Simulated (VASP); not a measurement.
# Sr2ScBTe2Rh3O2 (an interface model) in VASP: single point with PBE

Aim: the single point of Sr2ScBTe2Rh3O2 (an interface model) with PBE.

All numbers are computed with VASP 6.6.1; they aren't measurements. Logs are shortened: lines on timing, memory, paths and dates and some standing lists are left out, and cuts for length are marked.

**1. Starting point**

The cell holds a interface, 11 atoms: a = 4.107 Å, b = 4.097 Å, c = 12.503 Å, α = 90.09°, β = 89.80°, γ = 90.65°.

The cell was built by a generator and needn't be a form met in nature.

**2. Single point, PBE**

Contents of INCAR:

```
  PREC = Accurate
  ENCUT = 520
  EDIFF = 1E-7
  ISMEAR = 0
  SIGMA = 0.1
  LREAL = F
  LASPH = T
  NELM = 100
  ALGO = Fast
  ISIF = 2
  LWAVE = F
  LCHARG = T
  GGA = PE
  LELF = T
  LVHAR = T
  NBANDS = 62
```

Contents of KPOINTS:

```
Automatic mesh
0
Gamma
  4 4 2
```

Contents of POSCAR:

```
Sr2ScBTe2Rh3O2
1.0
   -4.1071290000     -0.0233390000     -0.0070600000
    0.0233390000      4.0968490000      0.0033310000
   -0.0213740000     -0.0100850000    -12.5027720000
Sr O Te Sc Rh B
2 2 2 1 3 1
Direct
    0.9349642810      0.5981769102      0.8440599956
    0.4704025440      0.1066108516      0.4373659760
    0.3978026723      0.6354506598      0.0138902956
    0.9145906553      0.1212669176      0.0043251153
    0.9613723444      0.6140935845      0.5561941989
    0.4386473542      0.1008652628      0.7088904870
    0.5432409802      0.0667381478      0.0672694842
    0.5301493974      0.5905178368      0.2521816890
    0.0375268261      0.6025597420      0.1002912944
    0.0237872853      0.1099824202      0.2558449769
    0.0317447472      0.6095713788      0.2890434509
```

Potentials or basis: VASP PAW PBE potentials, release 64 (Sr_sv, O, Te, Sc_sv, Rh_pv, B).

Command:

```console
cat potpaw_PBE.64/Sr_sv/POTCAR potpaw_PBE.64/O/POTCAR potpaw_PBE.64/Te/POTCAR potpaw_PBE.64/Sc_sv/POTCAR potpaw_PBE.64/Rh_pv/POTCAR potpaw_PBE.64/B/POTCAR > POTCAR
mpirun -np 1 vasp_std > vasp.out
```

OUTCAR:

```text
PREC = Accurate
   ENCUT = 520
   EDIFF = 1E-7
   ISMEAR = 0
   LREAL = F
   LASPH = T
   NELM = 100
   ISIF = 2
   GGA = PE

 ion  position               nearest neighbor table
   1  0.935  0.598  0.844-   4 2.80   3 2.86   4 2.93   3 3.06   9 3.23   6 3.33   6 3.36   6 3.37
                             6 3.37   5 3.60   7 3.75   7 3.88   7 4.20
   2  0.470  0.107  0.437-  10 2.92   8 3.06   8 3.14  10 3.21   5 3.24   5 3.24   5 3.25  11 3.28
                             5 3.31  11 3.32   6 3.40  11 3.59  11 3.60
   3  0.398  0.635  0.014-   9 1.83   7 1.97   7 2.50   1 2.86   1 3.06
   4  0.915  0.121  0.004-   7 1.73   9 2.36   9 2.50   1 2.80   1 2.93
   5  0.961  0.614  0.556-   2 3.24   2 3.24   2 3.25   2 3.31   6 3.37   6 3.47   6 3.51   6 3.54
                             1 3.60
   6  0.439  0.101  0.709-   1 3.33   1 3.36   1 3.37   1 3.37   5 3.37   2 3.40   5 3.47   5 3.51
                             5 3.54
   7  0.543  0.067  0.067-   4 1.73   3 1.97   3 2.50   9 2.83   9 2.83   9 3.00   8 3.03   9 3.07
                            10 3.08   8 3.15  10 3.18   1 3.75   1 3.88   1 4.20
   8  0.530  0.591  0.252-  11 2.10  11 2.11   9 2.78   9 2.81  10 2.84  10 2.85  10 2.92  10 2.99
                             7 3.03   2 3.06   2 3.14   7 3.15
   9  0.038  0.603  0.100-   3 1.83   4 2.36  11 2.36   4 2.50   8 2.78  10 2.80   8 2.81   7 2.83
                             7 2.83  10 2.85   7 3.00   7 3.07   1 3.23
  10  0.024  0.110  0.256-  11 2.09  11 2.09   9 2.80   8 2.84   9 2.85   8 2.85   8 2.92   2 2.92
                             8 2.99   7 3.08   7 3.18   2 3.21
  11  0.032  0.610  0.289-  10 2.09  10 2.09   8 2.10   8 2.11   9 2.36   2 3.28   2 3.32   2 3.59
                             2 3.60

  LATTYP: Found a triclinic cell.
 ALAT       =     4.1072013799
 B/A-ratio  =     0.9974959720
 C/A-ratio  =     3.0441152456
 COS(alpha) =     0.0016293941
 COS(beta)  =     0.0034330203
 COS(gamma) =     0.0113803842

  Lattice vectors:

 A1 = (   4.1071290000,   0.0233390000,   0.0070600000)
 A2 = (   0.0233390000,   4.0968490000,   0.0033310000)
 A3 = (   0.0213740000,   0.0100850000,  12.5027720000)

Analysis of symmetry for initial positions (statically):
=====================================================================
 Subroutine PRICEL returns:
 Original cell was already a primitive cell.

 Routine SETGRP: Setting up the symmetry group for a
 triclinic supercell.

 Subroutine GETGRP returns: Found  1 space group operations
 (whereof  1 operations were pure point group operations)
 out of a pool of  2 trial point group operations.

The static configuration has the point symmetry C_1 .

Analysis of symmetry for dynamics (positions and initial velocities):
=====================================================================
 Subroutine PRICEL returns:
 Original cell was already a primitive cell.

 Routine SETGRP: Setting up the symmetry group for a
 triclinic supercell.

 Subroutine GETGRP returns: Found  1 space group operations
 (whereof  1 operations were pure point group operations)
 out of a pool of  2 trial point group operations.

The dynamic configuration has the point symmetry C_1 .

 Subroutine INISYM returns: Found  1 space group operations
 (whereof  1 operations are pure point group operations),
 and found     1 'primitive' translations

----------------------------------------------------------------------------------------

                                     Primitive cell

  volume of cell :     210.3677

  direct lattice vectors                    reciprocal lattice vectors
    -4.107129000 -0.023339000 -0.007060000    -0.243487676  0.001386767  0.000415134
     0.023339000  4.096849000  0.003331000    -0.001386767  0.244098089 -0.000194524
    -0.021374000 -0.010085000-12.502772000     0.000137122  0.000064250 -0.079982549

  length of vectors
     4.107201380  4.096916833 12.502794337     0.243491979  0.244102106  0.079982693

  position of ions in fractional coordinates (direct lattice)
     0.934964281  0.598176910  0.844059996
     0.470402544  0.106610852  0.437365976
     0.397802672  0.635450660  0.013890296
     0.914590655  0.121266918  0.004325115
     0.961372344  0.614093584  0.556194199
     0.438647354  0.100865263  0.708890487
[... 27 lines left out ...]

 Generating k-lattice:

  Cartesian coordinates                     Fractional coordinates (reciprocal lattice)
    -0.060871919  0.000346692  0.000103783     0.250000000  0.000000000 -0.000000000
    -0.000346692  0.061024522 -0.000048631    -0.000000000  0.250000000  0.000000000
     0.000068561  0.000032125 -0.039991275     0.000000000  0.000000000  0.500000000

  Length of vectors
     0.060872995  0.061025527  0.039991346

  Shift w.r.t. Gamma in fractional coordinates (k-lattice)
     0.000000000  0.000000000  0.000000000

 Subroutine IBZKPT returns following result:
 ===========================================

 Found     20 irreducible k-points:

 Following reciprocal coordinates:
            Coordinates               Weight
  0.000000  0.000000  0.000000      1.000000
  0.250000  0.000000 -0.000000      2.000000
  0.500000  0.000000 -0.000000      1.000000
  0.000000  0.250000  0.000000      2.000000
  0.250000  0.250000 -0.000000      2.000000
  0.500000  0.250000 -0.000000      2.000000
[... 12 lines left out ...]
  0.250000  0.500000  0.500000      2.000000
  0.500000  0.500000  0.500000      1.000000
   k-points           NKPTS =     20   k-points in BZ     NKDIM =     20   number of bands    NBANDS=     62
   number of dos      NEDOS =    301   number of ions     NIONS =     11
   total plane-waves  NPLWV =  92160
   dimension x,y,z NGX =    32 NGY =   30 NGZ =   96
   dimension x,y,z NGXF=    64 NGYF=   60 NGZF=  192
   ions per type =               2   2   2   1   3   1
   NGX,Y,Z   is equivalent  to a cutoff of  12.95, 12.17, 12.76 a.u.
   NGXF,Y,Z  is equivalent  to a cutoff of  25.91, 24.35, 25.53 a.u.
 SYSTEM =  unknown system
   PREC   = accura    normal or accurate (medium, high low for compatibility)
   ISTART =      0    job   : 0-new  1-cont  2-samecut
   ICHARG =      2    charge: 1-file 2-atom 10-const
   ISPIN  =      1    spin polarized calculation?
   LNONCOLLINEAR =      F non collinear calculations
   LSORBIT =      F    spin-orbit coupling
   LASPH  =      T    aspherical Exc in radial PAW
   ENCUT  =  520.0 eV  38.22 Ry    6.18 a.u.   7.64  7.62 23.25*2*pi/ulx,y,z
   NELM   =    100;   NELMIN=  2; NELMDL= -5     # of ELM steps
   EDIFF  = 0.1E-06   stopping-criterion for ELM
   LREAL  =      F    real-space projection
   EDIFFG = 0.1E-05   stopping-criterion for IOM
   NSW    =      0    number of steps for IOM
   IBRION =     -1    ionic relax: 0-MD 1-quasi-New 2-CG
   NFREE  =      0    steps in history (QN), initial steepest desc. (CG)
   ISIF   =      2    stress and relaxation
   ISYM   =      2    0-nonsym 1-usesym 2-fastsym
   POTIM  = 0.5000    time-step for ionic-motion
   TEBEG  =    0.0;   TEEND  =   0.0 temperature during run
   PSTRESS=    0.0 pullay stress
   NELECT =     103.0000    total number of electrons
   NUPDOWN=      -1.0000    fix difference up-down
   EMIN   =  10.00;   EMAX   =-10.00  energy-range for DOS
   EFERMI =   0.00;   METHOD = LEGACY
   ISMEAR =     0;   SIGMA  =   0.10  broadening in eV -4-tet -1-fermi 0-gaus
   EFERMI_NEDOS =   21; number of points for ismear=-14 and -15
   IALGO  =     68    algorithm
   IMIX   =      4    mixing-type and parameters
     AMIX     =   0.40;   BMIX     =  1.00
     AMIX_MAG =   1.60;   BMIX_MAG =  1.00
  volume/ion in A,a.u.               =      19.12       129.06
  Fermi-wavevector in a.u.,A,eV,Ry     =   1.290311  2.438333 22.652357  1.664901
  Thomas-Fermi vector in A             =   2.422150
   LORBIT       =      0    0 simple, 1 ext, 2 COOP (PROOUT), +10 PAW based schemes
   GGA     = PE    functional components
   LHFCALC =     F    Hartree Fock is set to
   AEXX    =    0.0000 exact exchange contribution
   IVDW    =     0    specifies the selected vdW correction
   LEPSILON=     F    determine dielectric tensor
   LRPA    =     F    only Hartree local field effects (RPA)
 non-spin polarized calculation
 RMM-DIIS sequential band-by-band and
 Gauss-broadening in eV      SIGMA  =   0.10
  energy-cutoff  :      520.00
  volume of cell :      210.37
 maximum number of plane-waves:      5692
 NGX is ok and might be reduce to    32
   NGX = 15   NGY = 15   NGZ = 47

 number of electron     102.9999981 magnetization

 Free energy of the ion-electron system (eV)
  ---------------------------------------------------
  ext. energy  EPLUGINS =         0.00000000
  ---------------------------------------------------
  free energy    TOTEN  =       -64.81320761 eV

  energy without entropy =      -64.78017297  energy(sigma->0) =      -64.79669029

 E-fermi :   5.8095     XC(G=0): -10.5819

 val. band max:        5.8056476398   @ k =   0.2500   0.0000   0.5000
 cond. band min:       5.8221853968   @ k =   0.5000   0.0000  -0.0000
 fundamental gap:      0.0165377570
 Fermi energy:         5.8095243415

 k-point     1 :       0.0000    0.0000    0.0000
  band No.  band energies     occupation
      1     -42.8091      2.00000
      2     -41.0244      2.00000
      3     -40.5706      2.00000
      4     -40.4308      2.00000
      5     -40.3366      2.00000
      6     -40.3130      2.00000
[... 1289 lines left out ...]
     61       9.8478      0.00000
     62      10.1206      0.00000

------------------------ aborting loop because EDIFF is reached ----------------------------------------

  FORCE on cell =-STRESS in cart. coord.  units (eV):
  Direction    XX          YY          ZZ          XY          YZ          ZX
  --------------------------------------------------------------------------------------
  -------------------------------------------------------------------------------------
  Total       13.7490251      0.2585043      5.9566973     -2.3544501      0.5065452     -6.1498608
  in kB      104.7136956      1.9687901     45.3666924    -17.9316835      3.8578898    -46.8378415
  external PRESSURE =      50.6830593 kB  Pullay stress =       0.0000000 kB

 VOLUME and BASIS-vectors are now :
 -----------------------------------------------------------------------------
  energy-cutoff  :      520.00
  volume of cell :      210.37
      direct lattice vectors                 reciprocal lattice vectors
    -4.107129000 -0.023339000 -0.007060000    -0.243487676  0.001386767  0.000415134
     0.023339000  4.096849000  0.003331000    -0.001386767  0.244098089 -0.000194524
    -0.021374000 -0.010085000-12.502772000     0.000137122  0.000064250 -0.079982549

 POSITION                                       TOTAL-FORCE (eV/Angst)
 -----------------------------------------------------------------------------------
     -3.84410      2.42031    -10.55770        -0.116521      0.034477     -0.651140
     -1.93886      0.42138     -5.47125        -0.159655     -0.017473     -0.359346
     -1.61929      2.59392     -0.17436        -2.539554     -1.265896      3.141054
     -3.75360      0.47542     -0.06013        -4.902463      0.739022      3.118333
     -3.94604      2.48780     -6.95871        -0.182498     -0.050702     -0.047710
     -1.81438      0.39584     -8.86586         0.105332     -0.061705     -0.517362
     -2.23104      0.26006     -0.84467         4.964989      1.246280     -2.788967
     -2.16900      2.40435     -3.15475        -0.239810      0.225600      0.215578
     -0.14221      2.46671     -1.25218         2.466612     -0.597815     -3.869741
     -0.10060      0.44745     -3.19857         0.242950     -0.358937      1.480337
     -0.12233      2.49367     -3.61204         0.360619      0.107149      0.278965
 -----------------------------------------------------------------------------------
    total drift:                               -0.000764     -0.000616      0.003006

  FREE ENERGIE OF THE ION-ELECTRON SYSTEM (eV)
  ---------------------------------------------------
  free  energy   TOTEN  =       -64.8132076138 eV

  energy  without entropy=      -64.7801729681  energy(sigma->0) =      -64.79669029
```

Run time: 15 min. Hardware: 1 thread of AMD EPYC 9R45 (Zen 5), shared host; peak memory 0.45 GiB.

What came out:

```
Free energy            : -64.8132 eV
Pressure               : 5.1 GPa
Largest force          : 5.857 eV/Å
Band gap on the k mesh : none (metal or under the smearing width)
```

Forces on the atoms (eV/Å):
```
Sr  -0.117  0.034 -0.651
Sr  -0.160 -0.017 -0.359
O   -2.540 -1.266  3.141
O   -4.902  0.739  3.118
Te  -0.182 -0.051 -0.048
Te   0.105 -0.062 -0.517
Sc   4.965  1.246 -2.789
Rh  -0.240  0.226  0.216
Rh   2.467 -0.598 -3.870
Rh   0.243 -0.359  1.480
B    0.361  0.107  0.279
```

Caveat: the k mesh is coarse (spacing up to 0.38 Å⁻¹), so the values aren't converged; an odd number of electrons without spin polarisation forces a metal; a magnetic or distorted state may lie lower. Spin-orbit coupling is left out, which matters for the levels of Te.
